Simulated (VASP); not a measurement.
These are LDA (Ceperley-Alder, Perdew-Zunger), VASP's LDA PAW potentials (set 64) (plane waves; VASP) settings.

The input files of a VASP run:

### INCAR
```
SYSTEM=PtSe2
PREC=Accurate; ENCUT=300; LREAL=F
LASPH=T
EDIFF=1E-6; NELM=100; ALGO=Normal
LMAXMIX=6
ISMEAR=-1; SIGMA=0.01
ISIF=2
LWAVE=F; LCHARG=F
```

### KPOINTS
```
Automatic mesh
0
Gamma
4 4 3
0 0 0
```

File POSCAR:
```
PtSe2
1
    1.8773090000    -3.2515950000     0.0000000000
    1.8773090000     3.2515950000     0.0000000000
    0.0000000000     0.0000000000     5.1135280000
Pt Se
1 2
Direct
  0.0000000000   0.0000000000   0.0000000000
  0.3333330000   0.6666670000   0.2550000000
  0.6666670000   0.3333330000   0.7450000000
```

POTCAR, in this order: Pt Se (LDA.64 set). Program: vasp_std.

Task: What will the output report for the number of irreducible k-points (NKPTS), largest plane-wave count, number of space-group operations, FFT grid (NGX, NGY, NGZ)?

Result: 
```yaml
number of irreducible k-points (NKPTS): 9
largest_plane_wave_count: 741
number_of_space_group_operations: 12
FFT grid (NGX, NGY, NGZ): 24 × 24 × 30
```

The structure is a typed PtSe2 crystal (P-3m1). The cell was not relaxed at this level. The k-mesh is coarse (spacing up to 0.48 per Å, 2π included), so energies from this run may not be converged in it. The counts above follow from the cell, symmetry, cutoff and mesh, and carry no such error. The run is one of a series of settings (KPOINTS 4×4×3 Γ-centred mesh against the base run), some of them coarse on purpose.
